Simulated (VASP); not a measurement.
OSZICAR of a VASP run on K:

File OSZICAR:
```
...
RMM:   3    -0.305901857447E+02   -0.15118E-04   -0.16997E-04   410   0.243E-02    0.427E-03
RMM:   4    -0.305901945153E+02   -0.87705E-05   -0.94587E-05   271   0.153E-02
     36 T=   499. E= -.29097478E+02 F= -.30590195E+02 E0= -.30516439E+02  EK= 0.16782E+01 SP= -.19E+00 SK= 0.19E-02
       N       E                     dE             d eps       ncg     rms          rms(c)
DAV:   1    -0.305789545232E+02    0.11231E-01   -0.15557E-03   348   0.155E+00    0.155E-02
RMM:   2    -0.305791345915E+02   -0.18007E-03   -0.18128E-03   325   0.749E-02    0.783E-03
RMM:   3    -0.305791632944E+02   -0.28703E-04   -0.33862E-04   446   0.337E-02    0.380E-03
RMM:   4    -0.305791847229E+02   -0.21428E-04   -0.22076E-04   339   0.242E-02    0.200E-03
RMM:   5    -0.305791943555E+02   -0.96326E-05   -0.10986E-04   293   0.183E-02    0.180E-03
RMM:   6    -0.305791993599E+02   -0.50044E-05   -0.64107E-05   243   0.141E-02
     37 T=   500. E= -.29097405E+02 F= -.30579199E+02 E0= -.30505468E+02  EK= 0.16799E+01 SP= -.20E+00 SK= 0.19E-02
       N       E                     dE             d eps       ncg     rms          rms(c)
DAV:   1    -0.305676927100E+02    0.11502E-01   -0.97409E-04   300   0.154E+00    0.490E-03
RMM:   2    -0.305678560119E+02   -0.16330E-03   -0.16340E-03   309   0.672E-02    0.393E-03
RMM:   3    -0.305678819423E+02   -0.25930E-04   -0.30612E-04   449   0.321E-02    0.344E-03
RMM:   4    -0.305679032069E+02   -0.21265E-04   -0.21829E-04   324   0.231E-02    0.360E-03
RMM:   5    -0.305679129431E+02   -0.97362E-05   -0.11603E-04   271   0.177E-02    0.401E-03
RMM:   6    -0.305679176969E+02   -0.47538E-05   -0.62059E-05   234   0.133E-02
     38 T=   500. E= -.29097317E+02 F= -.30567918E+02 E0= -.30494210E+02  EK= 0.16814E+01 SP= -.21E+00 SK= 0.19E-02
       N       E                     dE             d eps       ncg     rms          rms(c)
DAV:   1    -0.305560142474E+02    0.11899E-01   -0.21499E-03   283   0.155E+00    0.908E-03
RMM:   2    -0.305562345506E+02   -0.22030E-03   -0.22044E-03   308   0.771E-02    0.666E-03
RMM:   3    -0.305562687730E+02   -0.34222E-04   -0.41615E-04   451   0.367E-02    0.526E-03
RMM:   4    -0.305562965986E+02   -0.27826E-04   -0.28460E-04   349   0.270E-02    0.363E-03
RMM:   5    -0.305563104162E+02   -0.13818E-04   -0.15091E-04   312   0.203E-02    0.175E-03
RMM:   6    -0.305563174431E+02   -0.70269E-05   -0.79933E-05   256   0.153E-02
     39 T=   501. E= -.29097192E+02 F= -.30556317E+02 E0= -.30482635E+02  EK= 0.16825E+01 SP= -.23E+00 SK= 0.19E-02
       N       E                     dE             d eps       ncg     rms          rms(c)
DAV:   1    -0.305443055128E+02    0.12005E-01   -0.85268E-04   386   0.155E+00    0.136E-02
RMM:   2    -0.305444140579E+02   -0.10855E-03   -0.10912E-03   308   0.678E-02    0.710E-03
RMM:   3    -0.305444309983E+02   -0.16940E-04   -0.19732E-04   450   0.270E-02    0.339E-03
RMM:   4    -0.305444446631E+02   -0.13665E-04   -0.14195E-04   326   0.190E-02    0.160E-03
RMM:   5    -0.305444513271E+02   -0.66640E-05   -0.77452E-05   262   0.146E-02
     40 T=   501. E= -.29097120E+02 F= -.30544451E+02 E0= -.30470794E+02  EK= 0.16833E+01 SP= -.24E+00 SK= 0.19E-02
       N       E                     dE             d eps       ncg     rms          rms(c)
DAV:   1    -0.305320050030E+02    0.12440E-01   -0.17405E-03   300   0.155E+00    0.908E-03
RMM:   2    -0.305322215252E+02   -0.21652E-03   -0.21701E-03   306   0.726E-02    0.397E-03
RMM:   3    -0.305322480539E+02   -0.26529E-04   -0.32800E-04   452   0.324E-02    0.247E-03
RMM:   4    -0.305322684015E+02   -0.20348E-04   -0.20897E-04   317   0.227E-02    0.204E-03
RMM:   5    -0.305322786561E+02   -0.10255E-04   -0.11441E-04   297   0.175E-02    0.202E-03
RMM:   6    -0.305322836220E+02   -0.49659E-05   -0.60767E-05   225   0.132E-02
     41 T=   501. E= -.29097041E+02 F= -.30532284E+02 E0= -.30458652E+02  EK= 0.16838E+01 SP= -.25E+00 SK= 0.19E-02
       N       E                     dE             d eps       ncg     rms          rms(c)
DAV:   1    -0.305195099212E+02    0.12769E-01   -0.24966E-03   316   0.154E+00    0.592E-03
RMM:   2    -0.305197270605E+02   -0.21714E-03   -0.21729E-03   318   0.766E-02    0.398E-03
RMM:   3    -0.305197647809E+02   -0.37720E-04   -0.45360E-04   446   0.363E-02    0.372E-03
RMM:   4    -0.305197955333E+02   -0.30752E-04   -0.31502E-04   349   0.271E-02    0.407E-03
RMM:   5    -0.305198103826E+02   -0.14849E-04   -0.15705E-04   306   0.202E-02    0.477E-03
RMM:   6    -0.305198194306E+02   -0.90480E-05   -0.10007E-04   251   0.156E-02    0.574E-03
RMM:   7    -0.305198229205E+02   -0.34898E-05   -0.47859E-05   214   0.122E-02
     42 T=   501. E= -.29096924E+02 F= -.30519823E+02 E0= -.30446217E+02  EK= 0.16839E+01 SP= -.26E+00 SK= 0.18E-02
       N       E                     dE             d eps       ncg     rms          rms(c)
DAV:   1    -0.305068878819E+02    0.12932E-01   -0.76743E-04   363   0.155E+00    0.130E-02
RMM:   2    -0.305070122236E+02   -0.12434E-03   -0.12452E-03   304   0.652E-02    0.897E-03
RMM:   3    -0.305070302398E+02   -0.18016E-04   -0.20722E-04   438   0.265E-02    0.450E-03
RMM:   4    -0.305070427234E+02   -0.12484E-04   -0.13176E-04   304   0.179E-02    0.155E-03
RMM:   5    -0.305070478393E+02   -0.51158E-05   -0.62117E-05   250   0.137E-02
     43 T=   501. E= -.29096828E+02 F= -.30507048E+02 E0= -.30433470E+02  EK= 0.16836E+01 SP= -.28E+00 SK= 0.18E-02
       N       E                     dE             d eps       ncg     rms          rms(c)
DAV:   1    -0.304937296274E+02    0.13313E-01   -0.16291E-03   323   0.154E+00    0.252E-02
RMM:   2    -0.304939390970E+02   -0.20947E-03   -0.21124E-03   305   0.727E-02    0.126E-02
RMM:   3    -0.304939640836E+02   -0.24987E-04   -0.31112E-04   446   0.320E-02    0.398E-03
RMM:   4    -0.304939836381E+02   -0.19554E-04   -0.20480E-04   331   0.220E-02    0.173E-03
RMM:   5    -0.304939930998E+02   -0.94618E-05   -0.10357E-04   279   0.167E-02    0.176E-03
RMM:   6    -0.304939980100E+02   -0.49102E-05   -0.61362E-05   229   0.129E-02
     44 T=   501. E= -.29096748E+02 F= -.30493998E+02 E0= -.30420446E+02  EK= 0.16829E+01 SP= -.29E+00 SK= 0.18E-02
       N       E                     dE             d eps       ncg     rms          rms(c)
DAV:   1    -0.304805738878E+02    0.13419E-01   -0.79026E-04   411   0.153E+00    0.880E-03
RMM:   2    -0.304806529375E+02   -0.79050E-04   -0.79253E-04   311   0.624E-02    0.647E-03
RMM:   3    -0.304806750072E+02   -0.22070E-04   -0.24370E-04   438   0.260E-02    0.458E-03
RMM:   4    -0.304806871008E+02   -0.12094E-04   -0.12540E-04   302   0.180E-02    0.204E-03
RMM:   5    -0.304806927434E+02   -0.56426E-05   -0.68513E-05   238   0.139E-02
     45 T=   500. E= -.29096679E+02 F= -.30480693E+02 E0= -.30407169E+02  EK= 0.16818E+01 SP= -.30E+00 SK= 0.18E-02
       N       E                     dE             d eps       ncg     rms          rms(c)
DAV:   1    -0.304669386251E+02    0.13748E-01   -0.75487E-04   323   0.154E+00    0.848E-03
RMM:   2    -0.304670583836E+02   -0.11976E-03   -0.12021E-03   304   0.634E-02    0.398E-03
RMM:   3    -0.304670745573E+02   -0.16174E-04   -0.19254E-04   451   0.269E-02    0.252E-03
RMM:   4    -0.304670871926E+02   -0.12635E-04   -0.13118E-04   301   0.184E-02    0.178E-03
RMM:   5    -0.304670919974E+02   -0.48048E-05   -0.65692E-05   251   0.144E-02
     46 T=   500. E= -.29096608E+02 F= -.30467092E+02 E0= -.30393597E+02  EK= 0.16805E+01 SP= -.31E+00 SK= 0.18E-02
       N       E                     dE             d eps       ncg     rms          rms(c)
DAV:   1    -0.304530535425E+02    0.14034E-01   -0.72141E-04   307   0.154E+00    0.511E-03
RMM:   2    -0.304531615559E+02   -0.10801E-03   -0.10817E-03   309   0.604E-02    0.253E-03
RMM:   3    -0.304531839009E+02   -0.22345E-04   -0.25867E-04   452   0.288E-02    0.257E-03
RMM:   4    -0.304532006355E+02   -0.16735E-04   -0.17195E-04   335   0.213E-02    0.302E-03
RMM:   5    -0.304532084566E+02   -0.78211E-05   -0.90086E-05   264   0.162E-02
     47 T=   500. E= -.29096479E+02 F= -.30453208E+02 E0= -.30379742E+02  EK= 0.16789E+01 SP= -.32E+00 SK= 0.18E-02
       N       E                     dE             d eps       ncg     rms          rms(c)
DAV:   1    -0.304388087854E+02    0.14392E-01   -0.12138E-03   323   0.153E+00    0.953E-03
RMM:   2    -0.304390059725E+02   -0.19719E-03   -0.19775E-03   302   0.752E-02    0.674E-03
RMM:   3    -0.304390304343E+02   -0.24462E-04   -0.30083E-04   457   0.340E-02    0.459E-03
RMM:   4    -0.304390499709E+02   -0.19537E-04   -0.20065E-04   330   0.232E-02    0.261E-03
RMM:   5    -0.304390588619E+02   -0.88910E-05   -0.10655E-04   290   0.180E-02    0.179E-03
RMM:   6    -0.304390634094E+02   -0.45474E-05   -0.59842E-05   238   0.134E-02
     48 T=   499. E= -.29096341E+02 F= -.30439063E+02 E0= -.30365625E+02  EK= 0.16771E+01 SP= -.34E+00 SK= 0.18E-02
       N       E                     dE             d eps       ncg     rms          rms(c)
DAV:   1    -0.304244847777E+02    0.14574E-01   -0.10882E-03   340   0.154E+00    0.157E-02
RMM:   2    -0.304246033799E+02   -0.11860E-03   -0.11973E-03   312   0.691E-02    0.802E-03
RMM:   3    -0.304246246710E+02   -0.21291E-04   -0.24702E-04   450   0.299E-02    0.383E-03
RMM:   4    -0.304246410263E+02   -0.16355E-04   -0.16960E-04   342   0.211E-02    0.208E-03
RMM:   5    -0.304246479100E+02   -0.68837E-05   -0.81013E-05   262   0.159E-02
     49 T=   498. E= -.29096227E+02 F= -.30424648E+02 E0= -.30351238E+02  EK= 0.16750E+01 SP= -.35E+00 SK= 0.18E-02
       N       E                     dE             d eps       ncg     rms          rms(c)
DAV:   1    -0.304096866910E+02    0.14954E-01   -0.13470E-03   283   0.153E+00    0.694E-03
RMM:   2    -0.304099060310E+02   -0.21934E-03   -0.21962E-03   304   0.774E-02    0.343E-03
RMM:   3    -0.304099355260E+02   -0.29495E-04   -0.35716E-04   452   0.359E-02    0.279E-03
RMM:   4    -0.304099574112E+02   -0.21885E-04   -0.22453E-04   349   0.249E-02    0.294E-03
RMM:   5    -0.304099683686E+02   -0.10957E-04   -0.11931E-04   297   0.188E-02    0.326E-03
RMM:   6    -0.304099738971E+02   -0.55285E-05   -0.69032E-05   246   0.143E-02
     50 T=   498. E= -.29096101E+02 F= -.30409974E+02 E0= -.30336594E+02  EK= 0.16728E+01 SP= -.36E+00 SK= 0.19E-02
```

Question: Which electronic solver shows in the log?

Answer: Each ionic step opens with blocked Davidson (DAV) and goes on with RMM-DIIS (RMM). The INCAR had ALGO = Fast.

Question: Can the final energy be trusted as converged?

Answer: Only electronically: the last step met EDIFF = 1E-5 well within NELM = 100. Its energy is one snapshot of a 50 fs molecular dynamics run at 500 K that began from the perfect lattice, not an equilibrium mean. The 27-atom metal cell was sampled at Γ alone, so convergence with k-points isn't shown either (PBE GGA, plane waves, VASP's PBE PAW potentials (set 64)).

The cell is a supercell, built from K (bcc). Its lattice is the typed one, not relaxed at this level.
